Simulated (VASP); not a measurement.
# VASP 6.6.1, PBEsol single-point calculation, LiVO3 (distorted cubic perovskite)

INCAR

```
LCHARG = .FALSE.
IBRION = -1
NSW = 0
LREAL = .FALSE.
ISMEAR = -1
EDIFF = 1E-7
NELM = 120
LWAVE = .FALSE.
GGA = PS
SIGMA = 0.02
ISIF = 2
NBANDS = 25
LASPH = .TRUE.
ENCUT = 520
PREC = Accurate
```

KPOINTS

```
KPOINTS created by Atomic Simulation Environment
0
Gamma
6 6 6
0 0 0
```

POSCAR

```
Li V  O
 1.0000000000000000
     3.6930000000000001   -0.0193000000000000   -0.0298000000000000
    -0.0193000000000000    3.6181999999999999    0.0121000000000000
    -0.0298000000000000    0.0121000000000000    3.7202000000000002
 Li  V   O
   1   1   3
Cartesian
  3.5307090099999998  0.1330303000000000  3.5416449900000000
  1.9933958800000002  1.6861477400000000  1.9171780400000000
  1.7247693900000001  1.8264570800000000  3.6008361300000002
  1.8190964800000000  3.4459477199999999  1.6271694400000001
  3.6371685800000000  1.8042085999999999  1.9099119000000002
```

VASP ran with the recommended PBE PAW datasets (34 valence electrons in the cell).

Command

```
mpirun -np 1 vasp_std
```

From OUTCAR

```
k-points           NKPTS =    112   k-points in BZ     NKDIM =    112   number of bands    NBANDS=     25

   NELECT =      34.0000    total number of electrons

   dimension x,y,z NGX =    28 NGY =   28 NGZ =   28
   dimension x,y,z NGXF=    56 NGYF=   56 NGZF=   56

  energy-cutoff  :      520.00
  volume of cell :       49.70
      direct lattice vectors                 reciprocal lattice vectors
     3.693000000 -0.019300000 -0.029800000     0.270807540  0.001437288  0.002164581
    -0.019300000  3.618200000  0.012100000     0.001437288  0.276391155 -0.000887453
    -0.029800000  0.012100000  3.720200000     0.002164581 -0.000887453  0.268822978

 k-points in reciprocal lattice and weights: KPOINTS created by Atomic Simulation Env
   0.00000000  0.00000000  0.00000000       0.005
   0.16666667  0.00000000  0.00000000       0.009
   0.33333333  0.00000000  0.00000000       0.009
   0.50000000  0.00000000  0.00000000       0.005
   0.00000000  0.16666667  0.00000000       0.009
   0.16666667  0.16666667 -0.00000000       0.009
   0.33333333  0.16666667  0.00000000       0.009
   0.50000000  0.16666667  0.00000000       0.009
   ...

 E-fermi :   4.2817

 k-point     1 :       0.0000    0.0000    0.0000
  band No.  band energies     occupation
      1     -61.1022      2.00000
      2     -40.8968      2.00000
      3     -35.2325      2.00000
      4     -35.0909      2.00000
      5     -35.0326      2.00000
      6     -14.9341      2.00000
      7     -13.5483      2.00000
      8     -13.1954      2.00000
      9      -0.6156      2.00000
     10      -0.4696      2.00000
     11      -0.3332      2.00000
     12       0.9528      2.00000
     13       1.2687      2.00000
     14       1.6073      2.00000
     15       1.7959      2.00000
     16       2.2566      2.00000
     17       2.4544      2.00000
     18       4.7110      0.00000
     19       5.5135      0.00000
     20       5.8391      0.00000
     21       7.3269      0.00000
     22       7.3658      0.00000
     23       9.1614      0.00000
     24      14.7398      0.00000
     25      15.5022      0.00000

 k-point     2 :       0.1667    0.0000    0.0000
  band No.  band energies     occupation
      1     -61.1019      2.00000
      2     -40.8966      2.00000
      3     -35.2453      2.00000
      4     -35.0902      2.00000
      5     -35.0320      2.00000
      6     -14.7825      2.00000
      7     -13.5240      2.00000
      8     -13.1835      2.00000
      9      -1.0459      2.00000
     10      -0.6293      2.00000
     11      -0.3004      2.00000
     12       0.6491      2.00000
     13       1.0179      2.00000
     14       1.5261      2.00000
     15       1.6833      2.00000
     16       2.1137      2.00000
     17       2.5105      2.00000
     18       4.9578      0.00000
     19       5.7433      0.00000
     20       5.9167      0.00000
     21       7.3497      0.00000
     22       8.0640      0.00000
     23       9.6487      0.00000
     24      14.0770      0.00000
     25      15.0973      0.00000

 k-point     3 :       0.3333    0.0000    0.0000
  band No.  band energies     occupation
      1     -61.1012      2.00000
      2     -40.8963      2.00000
      3     -35.2708      2.00000
      4     -35.0889      2.00000
      5     -35.0307      2.00000
      6     -14.4718      2.00000
      7     -13.4633      2.00000
      8     -13.1570      2.00000
      9      -1.9971      2.00000
     10      -0.8041      2.00000
     11      -0.3828      2.00000
     12       0.3567      2.00000
     13       0.5699      2.00000
     14       1.0767      2.00000
     15       1.6548      2.00000
     16       1.9611      2.00000
     17       2.6473      2.00000
     18       5.3432      0.00000
     19       6.1948      0.00000
     20       6.3143      0.00000
     21       7.3467      0.00000
     22       9.1332      0.00000
     23      10.6395      0.00000
     24      12.9948      0.00000
     25      14.7135      0.00000

 k-point     4 :       0.5000    0.0000    0.0000
  band No.  band energies     occupation
      1     -61.1009      2.00000
      2     -40.8962      2.00000
      3     -35.2835      2.00000
      4     -35.0883      2.00000
      5     -35.0301      2.00000
      6     -14.3160      2.00000
      7     -13.4230      2.00000
      8     -13.1407      2.00000
      9      -2.4690      2.00000
     10      -0.9101      2.00000
     11      -0.4630      2.00000
     12       0.2580      2.00000
     13       0.4584      2.00000
     14       0.8595      2.00000
     15       1.6674      2.00000
     16       1.8942      2.00000
     17       2.6807      2.00000
     18       5.4436      0.00000
     19       6.4613      0.00000
     20       6.5849      0.00000
     21       7.3427      0.00000
     22       9.5936      0.00000
     23      11.2625      0.00000
     24      12.3693      0.00000
     25      14.5128      0.00000

 k-point     5 :       0.0000    0.1667    0.0000
  band No.  band energies     occupation
      1     -61.1018      2.00000
      2     -40.8965      2.00000
      3     -35.2318      2.00000
      4     -35.0906      2.00000
      5     -35.0475      2.00000
      6     -14.8213      2.00000
      7     -13.5135      2.00000
      8     -13.1523      2.00000
      9      -0.8649      2.00000
     10      -0.5424      2.00000
     11      -0.3755      2.00000
     12       0.6759      2.00000
     13       1.0418      2.00000
     14       1.3495      2.00000
     15       1.7544      2.00000
     16       2.2198      2.00000
     17       2.6563      2.00000
     18       4.9634      0.00000
     19       5.2479      0.00000
     20       5.7027      0.00000
     21       7.3479      0.00000
     22       8.1747      0.00000
     23       9.5758      0.00000
     24      14.1157      0.00000
     25      15.3156      0.00000

 k-point     6 :       0.1667    0.1667   -0.0000
  band No.  band energies     occupation
      1     -61.1014      2.00000
      2     -40.8964      2.00000
      3     -35.2446      2.00000
      4     -35.0899      2.00000
      5     -35.0469      2.00000
      6     -14.6605      2.00000
      7     -13.4946      2.00000
      8     -13.1408      2.00000
      9      -1.1696      2.00000
     10      -0.8411      2.00000
     11      -0.4629      2.00000
     12       0.3899      2.00000
     13       0.8861      2.00000
     14       1.2598      2.00000
     15       1.7205      2.00000
     16       2.3139      2.00000
     17       2.5847      2.00000
     18       5.0793      0.00000
     19       5.3341      0.00000
     20       5.8982      0.00000
     21       7.6791      0.00000
     22       8.6380      0.00000
     23      10.0302      0.00000
     24      13.9355      0.00000
     25      14.7439      0.00000

 k-point     7 :       0.3333    0.1667    0.0000
  band No.  band energies     occupation
      1     -61.1008      2.00000
      2     -40.8961      2.00000
      3     -35.2700      2.00000
      4     -35.0886      2.00000
      5     -35.0456      2.00000
      6     -14.3337      2.00000
      7     -13.4404      2.00000
      8     -13.1154      2.00000
      9      -2.0601      2.00000
     10      -0.9925      2.00000
     11      -0.7031      2.00000
     12      -0.0994      2.00000
     13       0.4679      2.00000
     14       1.1890      2.00000
     15       1.5005      2.00000
     16       2.3873      2.00000
     17       2.6954      2.00000
     18       5.1527      0.00000
     19       5.9593      0.00000
     20       6.3606      0.00000
     21       7.8015      0.00000
     22       9.6058      0.00000
     23      11.0236      0.00000
     24      13.1113      0.00000
     25      14.4603      0.00000

 k-point     8 :       0.5000    0.1667    0.0000
  band No.  band energies     occupation
      1     -61.1004      2.00000
      2     -40.8959      2.00000
      3     -35.2827      2.00000
      4     -35.0879      2.00000
      5     -35.0450      2.00000
      6     -14.1734      2.00000
      7     -13.3993      2.00000
      8     -13.0994      2.00000
      9      -2.4557      2.00000
     10      -1.1834      2.00000
     11      -0.8486      2.00000
     12      -0.3049      2.00000
     13       0.4133      2.00000
     14       1.1243      2.00000
     15       1.4240      2.00000
     16       2.4112      2.00000
     17       2.7404      2.00000
     18       5.1818      0.00000
     19       6.3084      0.00000
     20       6.6200      0.00000
     21       7.8153      0.00000
     22      10.0393      0.00000
     23      11.7052      0.00000
     24      12.4821      0.00000
     25      14.3063      0.00000

 ...

  Total        4.6352980      0.7394900      1.6912637     -0.5340297     -0.9447624      0.6981298
  in kB      149.4152261     23.8368856     54.5165712    -17.2140322    -30.4536815     22.5036716
  external PRESSURE =      75.9228943 kB  Pullay stress =       0.0000000 kB

 POSITION                                       TOTAL-FORCE (eV/Angst)
 -----------------------------------------------------------------------------------
      3.53071      0.13303      3.54164         0.224610     -0.187737      0.215413
      1.99340      1.68615      1.91718        -1.037783      0.002653     -0.057010
      1.72477      1.82646      3.60084         0.136028     -1.370220      0.332251
      1.81910      3.44595      1.62717        -0.229371      2.707021      0.033741
      3.63717      1.80421      1.90991         0.906515     -1.151717     -0.524395
 -----------------------------------------------------------------------------------
    total drift:                                0.000372     -0.001344      0.000046

  FREE ENERGIE OF THE ION-ELECTRON SYSTEM (eV)
  ---------------------------------------------------
  free  energy   TOTEN  =       -37.8150447832 eV

  energy  without entropy=      -37.8150447832  energy(sigma->0) =      -37.81504478
```

* gap between bands v and c on the k mesh: 0.98 eV
* least direct gap on the k mesh: 2.26 eV
* pressure: 7.6 GPa
* largest force: 2.72 eV/Å

Band v is the last that the valence electrons fill when counted band by band, and c is the next.

The run took about 55 s on one core of a shared host (Intel Xeon 6975P-C) and held 0.25 GiB at most.
